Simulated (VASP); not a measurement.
# NO on Al(100): which site?

Where does NO sit on Al(100), and how strongly does it bind?

Method: PBE; plane waves and PAW (Al), in the first sound run; inputs show where later runs differ, in VASP 6.6.1.

Most raw output is cut from this account.

## Step 1: Set-up

The structure is cubic, space group Fm-3m (No. 225). The conventional cell has a = 4.050 Å, b = 4.050 Å, c = 4.050 Å, α = 90.00°, β = 90.00°, γ = 90.00°. Nearest to Al lie 12 Al at 2.86 Å.

As a file:

```cif
data_structure
_symmetry_space_group_name_H-M 'P 1'
_symmetry_Int_Tables_number 1
_cell_length_a 2.8638
_cell_length_b 2.8638
_cell_length_c 2.8638
_cell_angle_alpha 60.000
_cell_angle_beta 60.000
_cell_angle_gamma 60.000
_cell_volume 16.61
loop_
_atom_site_label
_atom_site_type_symbol
_atom_site_fract_x
_atom_site_fract_y
_atom_site_fract_z
_atom_site_occupancy
Al1 Al 0.00000 0.00000 0.00000 1
```

## Step 2: The bulk reference, job relaxation, k-mesh 16×16×16

The bulk crystal is relaxed first, so that the slabs are cut at this functional's lattice.

Input file INCAR:

```
SYSTEM = Al
PREC = Accurate
ENCUT = 570
EDIFF = 1E-06
NELM = 120
ISMEAR = 1
SIGMA = 0.15
LREAL = .FALSE.
ALGO = Normal
GGA = PE
NBANDS = 7
LORBIT = 11
LWAVE = .FALSE.
LCHARG = .FALSE.
KPAR = 4
LASPH = .TRUE.
IBRION = 2
NSW = 30
ISIF = 3
EDIFFG = -0.01
POTIM = 0.4
```

Input file POSCAR:

```
Al
1.0
    0.0000000000      2.0250000000      2.0250000000
    2.0250000000      0.0000000000      2.0250000000
    2.0250000000      2.0250000000      0.0000000000
Al
1
Direct
    0.0000000000      0.0000000000      0.0000000000
```

Input file KPOINTS:

```
Automatic mesh
0
Gamma
16 16 16
0 0 0
```

The projector-augmented-wave data sets are Al (PBE family, release 64).

Run with:

```console
> mpirun -np 4 vasp_std
```

Elapsed: 5.6 s, on 4 MPI ranks of Intel Xeon Platinum 8259CL at 2.50GHz (Skylake/Cascade Lake), shared host; peak memory 0.54 GiB.

This run has no spin polarisation. Its electron count is odd, so without a moment it is a metal by construction. The run keeps the 48 symmetry operations of its start, so it cannot find a distortion of lower symmetry.

The steps of the relaxation:

| step | energy less that of the first step (eV) | largest force (eV/Å) | pressure (GPa) | volume (Å³) |
| --- | --- | --- | --- | --- |
| 1 | 0.0000 | 0.0000 | -0.62 | 16.61 |
| 2 | -0.0003 | 0.0000 | -0.04 | 16.48 |

| conventional cell, symmetrised | before | after | change |
| --- | --- | --- | --- |
| a (Å) | 4.050 | 4.040 | -0.2 % |
| b (Å) | 4.050 | 4.040 | -0.2 % |
| c (Å) | 4.050 | 4.040 | -0.2 % |
| volume (Å³/atom) | 16.61 | 16.48 | -0.7 % |

The relaxed structure:

```
Al
1.0
     0.00000    2.01996    2.01996
     2.01996    0.00000    2.01996
     2.01996    2.01996    0.00000
Al
1
Direct
  0.00000 0.00000 0.00000
```

Numbers from this step:

- electronic cycles: 14
- electrons: 3
- free energy (TOTEN): -3.751 eV
- energy at zero smearing: -3.752 eV
- Fermi energy: 8.050 eV
- metallic: yes

The run ended after 2 ionic steps, 0.000 eV below its first step, once forces and stress met EDIFFG = -0.01.

Energy at zero smearing: -3.75161 eV.

## Step 3: The bulk reference, job self-consistent run, k-mesh 20×20×20

Input file INCAR:

```
SYSTEM = Al
PREC = Normal
ENCUT = 440
EDIFF = 1E-06
NELM = 120
ISMEAR = 1
SIGMA = 0.15
LREAL = .FALSE.
ALGO = Fast
GGA = PE
NBANDS = 7
LORBIT = 11
LWAVE = .FALSE.
LCHARG = .FALSE.
KPAR = 4
LASPH = .TRUE.
```

Input file POSCAR:

```
Al
1.0
    0.0000000000      2.0199603339      2.0199603339
    2.0199603339      0.0000000000      2.0199603339
    2.0199603339      2.0199603339      0.0000000000
Al
1
Direct
    0.0000000000      0.0000000000      0.0000000000
```

Input file KPOINTS:

```
Automatic mesh
0
Gamma
20 20 20
0 0 0
```

Run with:

```console
> mpirun -np 4 vasp_std
```

Run time: 2.8 s. Hardware: 4 MPI ranks; peak memory 0.47 GiB.

Numbers from this step:

```yaml
electronic_cycles: 10
free_energy_toten: -3.745 eV
energy_at_zero_smearing: -3.745 eV
fermi_energy: 8.068 eV
```

Energy at zero smearing: -3.74499 eV.

The run ends at a pressure of -0.03 GPa.

## Step 4: Relaxing the slab

System of this step: Al(100). The cell holds 16 atoms: 16 Al. Cell: a = 5.713 Å, b = 5.713 Å, c = 21.060 Å, α = 90.0°, β = 90.0°, γ = 90.0°. It derives from Al. 4 layers of fcc Al, cut at this functional's lattice. Vacuum lies along c.

The free atoms relax, while those held by selective dynamics keep their cut positions.

Input file INCAR:

```
SYSTEM = Al
PREC = Normal
ENCUT = 440
EDIFF = 1E-05
NELM = 120
ISMEAR = 1
SIGMA = 0.15
LREAL = Auto
ALGO = Fast
GGA = PE
NBANDS = 40
LORBIT = 11
LWAVE = .FALSE.
LCHARG = .FALSE.
KPAR = 2
NCORE = 2
LASPH = .TRUE.
IBRION = 2
NSW = 40
ISIF = 2
EDIFFG = -0.03
POTIM = 0.4
MAXMIX = 40
IDIPOL = 3
LDIPOL = .TRUE.
DIPOL = 0.5 0.5 0.5
```

Input file POSCAR:

```
Al
1.0
    5.7133105993      0.0000000000      0.0000000000
    0.0000000000      5.7133105993      0.0000000000
    0.0000000000      0.0000000000     21.0598810017
Al
16
Selective dynamics
Direct
    0.2500000000      0.2500000000      0.3561273700  F F F
    0.7500000000      0.2500000000      0.3561273700  F F F
    0.2500000000      0.7500000000      0.3561273700  F F F
    0.7500000000      0.7500000000      0.3561273700  F F F
    0.0000000000      0.0000000000      0.4520424600  F F F
    0.5000000000      0.0000000000      0.4520424600  F F F
    0.0000000000      0.5000000000      0.4520424600  F F F
    0.5000000000      0.5000000000      0.4520424600  F F F
    0.2500000000      0.2500000000      0.5479575400  T T T
    0.7500000000      0.2500000000      0.5479575400  T T T
    0.2500000000      0.7500000000      0.5479575400  T T T
    0.7500000000      0.7500000000      0.5479575400  T T T
    0.0000000000      0.0000000000      0.6438726300  T T T
    0.5000000000      0.0000000000      0.6438726300  T T T
    0.0000000000      0.5000000000      0.6438726300  T T T
    0.5000000000      0.5000000000      0.6438726300  T T T
```

Input file KPOINTS:

```
Automatic mesh
0
Gamma
4 4 1
0 0 0
```

Run with:

```console
> mpirun -np 4 vasp_std
```

Run time: 1.7 min. Hardware: 4 MPI ranks; peak memory 1 GiB.

The run keeps the 8 symmetry operations of its start, so it cannot find a distortion of lower symmetry.

Relaxation path:

| step | energy less that of the first step (eV) | largest force (eV/Å) |
| --- | --- | --- |
| 1 | 0.0000 | 0.3772 |
| 2 | -0.0209 | 0.2954 |
| 3 | -0.0433 | 0.1313 |
| 4 | -0.0333 | 0.1814 |
| 5 | -0.0477 | 0.1020 |
| 6 | -0.0477 | 0.0978 |
| 7 | -0.0500 | 0.0890 |
| 8 | -0.0548 | 0.0522 |
| 9 | -0.0578 | 0.0115 |

The atoms that moved most (Å):

| atom | dx | dy | dz | length |
| --- | --- | --- | --- | --- |
| Al12 | 0.000 | 0.000 | -0.090 | 0.090 |
| Al11 | 0.000 | 0.000 | -0.090 | 0.090 |
| Al10 | 0.000 | 0.000 | -0.090 | 0.090 |
| Al9 | 0.000 | 0.000 | -0.090 | 0.090 |
| Al16 | 0.000 | 0.000 | -0.042 | 0.042 |
| Al15 | 0.000 | 0.000 | -0.042 | 0.042 |
| Al14 | 0.000 | 0.000 | -0.042 | 0.042 |
| Al13 | 0.000 | 0.000 | -0.042 | 0.042 |

The relaxed structure:

```xyz
16
Lattice="5.7133 0.0000 0.0000 0.0000 5.7133 0.0000 0.0000 0.0000 21.0599" Properties=species:S:1:pos:R:3
Al    1.4283    1.4283    7.5000
Al    4.2850    1.4283    7.5000
Al    1.4283    4.2850    7.5000
Al    4.2850    4.2850    7.5000
Al    0.0000    0.0000    9.5200
Al    2.8567    0.0000    9.5200
Al    0.0000    2.8567    9.5200
Al    2.8567    2.8567    9.5200
Al    1.4283    1.4283   11.4504
Al    4.2850    1.4283   11.4504
Al    1.4283    4.2850   11.4504
Al    4.2850    4.2850   11.4504
Al    0.0000    0.0000   13.5175
Al    2.8567    0.0000   13.5175
Al    0.0000    2.8567   13.5175
Al    2.8567    2.8567   13.5175
```

Numbers from this step:

```yaml
electronic_cycles: 66
electrons: 48
free_energy_toten: -55.9875 eV
energy_at_zero_smearing: -55.9846 eV
fermi_energy: 0.5741 eV
dipole_moment: 0, 0, -0.002436 e·Å
```

The run ended after 9 ionic steps, 0.058 eV below its first step, once the forces on the free atoms met EDIFFG = -0.03.

## Step 5: Vacuum level and density of states

A static run writes the electrostatic potential without exchange and correlation (LVHAR), which is flat in the vacuum and gives the level to count from. The dipole correction cancels the field that unlike faces would set up across the vacuum.

Input file INCAR:

```
SYSTEM = Al
PREC = Normal
ENCUT = 440
EDIFF = 1E-06
NELM = 120
ISMEAR = 1
SIGMA = 0.15
LREAL = Auto
ALGO = Fast
GGA = PE
NBANDS = 40
LORBIT = 11
LWAVE = .FALSE.
LCHARG = .FALSE.
KPAR = 2
NCORE = 2
LASPH = .TRUE.
IDIPOL = 3
LDIPOL = .TRUE.
DIPOL = 0.5 0.5 0.498
LVHAR = .TRUE.
LVACPOTAV = .TRUE.
NEDOS = 1500
```

Input file POSCAR:

```
Al
1.0
    5.7133105993      0.0000000000      0.0000000000
    0.0000000000      5.7133105993      0.0000000000
    0.0000000000      0.0000000000     21.0598810017
Al
16
Selective dynamics
Direct
    0.2500000000      0.2500000000      0.3561273700  F F F
    0.7500000000      0.2500000000      0.3561273700  F F F
    0.2500000000      0.7500000000      0.3561273700  F F F
    0.7500000000      0.7500000000      0.3561273700  F F F
    0.0000000000      0.0000000000      0.4520424600  F F F
    0.5000000000      0.0000000000      0.4520424600  F F F
    0.0000000000      0.5000000000      0.4520424600  F F F
    0.5000000000      0.5000000000      0.4520424600  F F F
    0.2500000000      0.2500000000      0.5437060818  T T T
    0.7500000000      0.2500000000      0.5437060818  T T T
    0.2500000000      0.7500000000      0.5437060818  T T T
    0.7500000000      0.7500000000      0.5437060818  T T T
    0.0000000000      0.0000000000      0.6418615370  T T T
    0.5000000000      0.0000000000      0.6418615370  T T T
    0.0000000000      0.5000000000      0.6418615370  T T T
    0.5000000000      0.5000000000      0.6418615370  T T T
```

KPOINTS is that of step 4.

Run with:

```console
> mpirun -np 4 vasp_std
```

Wall time 35 s (4 MPI ranks); peak memory 0.92 GiB; 2.3 min of CPU time.

This step gave:

```
electronic cycles                          : 23
Fermi energy                               : 0.5731 eV
dipole moment                              : 0, 0, -0.002488 e·Å
vacuum levels                              : 4.732, 4.745 eV
work functions of the upper and lower face : 4.159, 4.172 eV
```

Zero at the Fermi level. Table of planar average of the electrostatic potential by height:

height (Å), planar average of the electrostatic potential (eV) and a bar from the least value:
```
      0.0        4.2 ##############################
      0.5        4.2 ##############################
      1.0        4.2 ##############################
      1.5        4.2 ##############################
      2.0        4.2 ##############################
      2.5        4.2 ##############################
      3.0        4.2 ##############################
      3.5        4.2 ##############################
      4.0        4.2 ##############################
      4.5        4.1 ##############################
      5.0        4.1 ##############################
      5.5        3.8 #############################
      6.0        3.0 ############################
      6.5        0.4 ########################
      7.0       -7.1 #############
      7.5      -15.2 
      8.0       -7.4 ############
      8.5       -2.1 ####################
      9.0       -7.2 ############
      9.5      -15.3 
     10.0       -8.0 ###########
     10.5       -2.5 ####################
     11.0       -8.6 ##########
     11.5      -15.3 
     12.0       -6.5 ##############
     12.5       -1.8 #####################
     13.0       -7.0 #############
     13.5      -15.1 
     14.0       -7.5 ############
     14.5        0.3 ########################
     15.0        3.0 ############################
     15.5        3.8 #############################
     16.0        4.1 ##############################
     16.5        4.1 ##############################
     17.0        4.2 ##############################
     17.5        4.2 ##############################
     18.0        4.2 ##############################
     18.5        4.2 ##############################
     19.0        4.2 ##############################
     19.5        4.2 ##############################
     20.0        4.2 ##############################
     20.5        4.2 ##############################
```

Density of states in the PAW spheres, an atom over height of the layer and energy from the Fermi level.

Ten even steps from '0' (0.002 states/eV) to '9' (0.191 states/eV), each cell a mean:
```
7567
4224
5335
7997
2222
7447
5445
7457
5555
2222
4554
5875
4224
5235
2322
2221
5555
2442
4225
3443
0000
3443
```
Columns: height of the layer (Å) from 7.5 to 13.5; rows upwards: energy from the Fermi level (eV) from -7.9 to 0.5.

Force by atom:

| atom | x (eV/Å) | y (eV/Å) | z (eV/Å) | size |
| --- | --- | --- | --- | --- |
| Al1 | 0.0000 | 0.0000 | -0.0956 | 0.0956 |
| Al2 | 0.0000 | 0.0000 | -0.0956 | 0.0956 |
| Al3 | 0.0000 | 0.0000 | -0.0956 | 0.0956 |
| Al4 | 0.0000 | 0.0000 | -0.0956 | 0.0956 |
| Al5 | 0.0000 | 0.0000 | 0.0755 | 0.0755 |
| Al6 | 0.0000 | 0.0000 | 0.0755 | 0.0755 |
| Al7 | 0.0000 | 0.0000 | 0.0755 | 0.0755 |
| Al8 | 0.0000 | 0.0000 | 0.0755 | 0.0755 |
| Al9 | 0.0000 | 0.0000 | 0.0090 | 0.0090 |
| Al10 | 0.0000 | 0.0000 | 0.0090 | 0.0090 |
| Al11 | 0.0000 | 0.0000 | 0.0090 | 0.0090 |
| Al12 | 0.0000 | 0.0000 | 0.0090 | 0.0090 |
| Al13 | 0.0000 | 0.0000 | 0.0111 | 0.0111 |
| Al14 | 0.0000 | 0.0000 | 0.0111 | 0.0111 |
| Al15 | 0.0000 | 0.0000 | 0.0111 | 0.0111 |
| Al16 | 0.0000 | 0.0000 | 0.0111 | 0.0111 |

The map of layer states is cut here 0.5 eV above the Fermi level, so it leaves out the states above that.

The vacuum level lies 4.16 eV above the Fermi level at the upper face; both faces agree, as the slab has next to no dipole.

The program found no field-free point at its default tolerance, but its printed level agrees with the flat part of the planar average.

On this mesh the fine structure of the density of states is sampling noise, and high empty states may be cut by the number of bands.

## Step 6: The free molecule

This step: PBE, spin-polarised, with small moments to start from; plane waves and PAW (N, O) (VASP 6.6.1).

System of this step: NO. The cell holds 2 atoms: 1 N and 1 O. Cell: a = 11.000 Å, b = 11.500 Å, c = 14.000 Å, α = 90.0°, β = 90.0°, γ = 90.0°. Vacuum lies along a, b and c.

The adsorption energy needs the molecule on its own, relaxed in a large box with the same cutoff and functional.

Input file INCAR:

```
SYSTEM = NO
PREC = Normal
ENCUT = 440
EDIFF = 1E-05
NELM = 120
ISMEAR = 0
SIGMA = 0.01
LREAL = .FALSE.
ALGO = Normal
GGA = PE
NBANDS = 12
ISPIN = 2
MAGMOM = 0.6 0.6
LORBIT = 11
LWAVE = .FALSE.
LCHARG = .FALSE.
NCORE = 4
LASPH = .TRUE.
IBRION = 2
NSW = 30
ISIF = 2
EDIFFG = -0.03
POTIM = 0.4
MAXMIX = 40
ISYM = 0
```

Input file POSCAR:

```
NO
1.0
   11.0000000000      0.0000000000      0.0000000000
    0.0000000000     11.5000000000      0.0000000000
    0.0000000000      0.0000000000     14.0000000000
N O
1 1
Direct
    0.5000000000      0.5000000000      0.4585714300
    0.5000000000      0.5000000000      0.5414285700
```

Input file KPOINTS:

```
Automatic mesh
0
Gamma
1 1 1
0 0 0
```

The projector-augmented-wave data sets are N and O (PBE family, release 64).

Run with:

```console
> mpirun -np 4 vasp_gam
```

Elapsed: 92 s, on 4 MPI ranks; peak memory 1.1 GiB; 6.1 min of CPU time.

Relaxation path:

| step | energy less that of the first step (eV) | largest force (eV/Å) |
| --- | --- | --- |
| 1 | 0.0000 | 1.1004 |
| 2 | 0.2273 | 5.6709 |
| 3 | -0.0061 | 0.0199 |

Final coordinates:

```xyz
2
Lattice="11.0000 0.0000 0.0000 0.0000 11.5000 0.0000 0.0000 0.0000 14.0000" Properties=species:S:1:pos:R:3
N     5.5000    5.7500    6.4147
O     5.5000    5.7500    7.5853
```

Numbers from this step:

* electronic cycles: 97
* electrons: 11
* free energy (TOTEN): -12.32 eV
* moment of the cell, from the last line of the log: 0.9999 μB
* gap between the highest filled and lowest empty level: 0.2832 eV

Spin moment in the PAW sphere by atom:

| atom | spin moment in the PAW sphere (μB) |
| --- | --- |
| N1 | 0.450 |
| O2 | 0.261 |

The run ended after 3 ionic steps, 0.006 eV below its first step, once the forces on the free atoms met EDIFFG = -0.03.

Energy at zero smearing: -12.31764 eV.

## Step 7: Relaxing the adsorbate, site ontop

This step: PBE, spin-polarised, with small moments to start from; plane waves and PAW (Al, N, O) (VASP 6.6.1).

System of this step: Al16NO (Al(100)). The cell holds 18 atoms: 16 Al, 1 N and 1 O. Cell: a = 5.713 Å, b = 5.713 Å, c = 21.060 Å, α = 90.0°, β = 90.0°, γ = 90.0°. It derives from Al. NO over the ontop site of Al(100). Vacuum lies along c.

The adsorbate starts over a high-symmetry site, and it relaxes with the upper layers within that symmetry.

Input file INCAR:

```
SYSTEM = Al16NO
PREC = Normal
ENCUT = 440
EDIFF = 1E-05
NELM = 120
ISMEAR = 1
SIGMA = 0.15
LREAL = Auto
ALGO = Fast
GGA = PE
NBANDS = 57
ISPIN = 2
MAGMOM = 0 0 0 0 0 0 0 0 0 0 0 0 0 0 0 0 0.6 0.6
LORBIT = 11
LWAVE = .FALSE.
LCHARG = .FALSE.
KPAR = 2
NCORE = 2
LASPH = .TRUE.
IBRION = 2
NSW = 50
ISIF = 2
EDIFFG = -0.03
POTIM = 0.4
MAXMIX = 40
IDIPOL = 3
LDIPOL = .TRUE.
DIPOL = 0.5 0.5 0.527
```

Input file POSCAR:

```
Al16NO
1.0
    5.7133105993      0.0000000000      0.0000000000
    0.0000000000      5.7133105993      0.0000000000
    0.0000000000      0.0000000000     21.0598810017
Al N O
16 1 1
Selective dynamics
Direct
    0.2500000000      0.2500000000      0.3561273700  F F F
    0.7500000000      0.2500000000      0.3561273700  F F F
    0.2500000000      0.7500000000      0.3561273700  F F F
    0.7500000000      0.7500000000      0.3561273700  F F F
    0.0000000000      0.0000000000      0.4520424600  F F F
    0.5000000000      0.0000000000      0.4520424600  F F F
    0.0000000000      0.5000000000      0.4520424600  F F F
    0.5000000000      0.5000000000      0.4520424600  F F F
    0.2500000000      0.2500000000      0.5437060800  T T T
    0.7500000000      0.2500000000      0.5437060800  T T T
    0.2500000000      0.7500000000      0.5437060800  T T T
    0.7500000000      0.7500000000      0.5437060800  T T T
    0.0000000000      0.0000000000      0.6418615400  T T T
    0.5000000000      0.0000000000      0.6418615400  T T T
    0.0000000000      0.5000000000      0.6418615400  T T T
    0.5000000000      0.5000000000      0.6418615400  T T T
    0.0000000000      0.0000000000      0.7320804700  T T T
    0.0000000000      0.0000000000      0.7871615000  T T T
```

Input file KPOINTS:

```
Automatic mesh
0
Gamma
4 4 1
0 0 0
```

The projector-augmented-wave data sets are Al, N and O (PBE family, release 64).

Run with:

```console
> mpirun -np 4 vasp_std
```

Wall time 25 min (4 MPI ranks); peak memory 1.4 GiB; 84 min of CPU time.

Step by step (22 of 43):

| step | energy less that of the first step (eV) | largest force (eV/Å) |
| --- | --- | --- |
| 1 | 0.0000 | 4.4469 |
| 3 | -0.0910 | 0.9536 |
| 5 | -0.0932 | 0.5995 |
| 7 | -0.1118 | 0.1280 |
| 9 | -0.1110 | 0.5899 |
| 11 | -0.1131 | 0.1278 |
| 13 | -0.1167 | 0.0715 |
| 15 | -0.1167 | 0.0711 |
| 17 | -0.1187 | 0.2382 |
| 19 | -0.1194 | 0.0605 |
| 21 | -0.1195 | 0.0609 |
| 23 | -0.1199 | 0.0302 |
| 25 | -0.1200 | 0.0571 |
| 27 | -0.1201 | 0.0693 |
| 29 | -0.1201 | 0.0622 |
| 31 | -0.1203 | 0.0369 |
| 33 | -0.1203 | 0.0961 |
| 35 | -0.1205 | 0.0996 |
| 37 | -0.1208 | 0.1000 |
| 39 | -0.1208 | 0.1066 |
| 41 | -0.1209 | 0.0921 |
| 43 | -0.1211 | 0.0133 |

The atoms that moved most (Å):

| atom | dx | dy | dz | length |
| --- | --- | --- | --- | --- |
| N17 | 0.000 | 0.000 | -0.092 | 0.092 |
| Al16 | 0.000 | 0.000 | 0.063 | 0.063 |
| O18 | 0.000 | 0.000 | -0.047 | 0.047 |
| Al14 | 0.000 | 0.000 | 0.035 | 0.035 |
| Al15 | 0.000 | 0.000 | 0.035 | 0.035 |
| Al10 | -0.010 | 0.010 | 0.031 | 0.035 |
| Al11 | 0.010 | -0.010 | 0.031 | 0.035 |
| Al9 | 0.010 | 0.010 | 0.031 | 0.035 |

Final coordinates:

```xyz
18
Lattice="5.7133 0.0000 0.0000 0.0000 5.7133 0.0000 0.0000 0.0000 21.0599" Properties=species:S:1:pos:R:3
Al    1.4283    1.4283    7.5000
Al    4.2850    1.4283    7.5000
Al    1.4283    4.2850    7.5000
Al    4.2850    4.2850    7.5000
Al    0.0000    0.0000    9.5200
Al    2.8567    0.0000    9.5200
Al    0.0000    2.8567    9.5200
Al    2.8567    2.8567    9.5200
Al    1.4385    1.4385   11.4818
Al    4.2748    1.4385   11.4818
Al    1.4385    4.2748   11.4818
Al    4.2748    4.2748   11.4818
Al    0.0000    0.0000   13.5112
Al    2.8567    0.0000   13.5524
Al    0.0000    2.8567   13.5524
Al    2.8567    2.8567   13.5809
N     0.0000    0.0000   15.3259
O     0.0000    0.0000   16.5301
```

Numbers from this step:

```yaml
electronic_cycles: 248
electrons: 59
free_energy_toten: -69.1677 eV
energy_at_zero_smearing: -69.1692 eV
fermi_energy: 0.5082 eV
moment_of_the_cell_from_the_last_line_of_the_log: 0.8366 μB
dipole_moment: 0, 0, 0.1586 e·Å
```

Spin moment in the PAW sphere by atom:

| atom | spin moment in the PAW sphere (μB) |
| --- | --- |
| Al1 | -0.001 |
| Al2 | -0.001 |
| Al3 | -0.001 |
| Al4 | -0.001 |
| Al5 | 0.007 |
| Al6 | -0.002 |
| Al7 | -0.002 |
| Al8 | -0.005 |
| Al9 | 0.001 |
| Al10 | 0.001 |
| Al11 | 0.001 |
| Al12 | 0.001 |
| Al13 | -0.004 |
| Al14 | -0.005 |
| Al15 | -0.005 |
| Al16 | 0.000 |
| N17 | 0.305 |
| O18 | 0.323 |

The run ended after 43 ionic steps, 0.121 eV below its first step, once the forces on the free atoms met EDIFFG = -0.03.

VASP counts the dipole in electrons times Å, so a positive number points the physical dipole along −c.

[end of part 1 of 3]

[Lines on the potential files, build, host, timing and source positions are cut from VASP's logs without a mark.]

[Logs are printed without paths, hosts, clocks, repeated set-up lines and the standing remarks that a program may print on its own settings, such as how far it seeks lower states.]

[Hosts, paths, dates, database ids (printed as entryN), source tags and the programs' standing remarks are cut or masked in the printed files.]

[Runs that stopped without an error message from VASP are left out.]

[In band tables of VASP the shares of atoms and orbitals are scaled to a sum of 1 inside the atoms' spheres.]
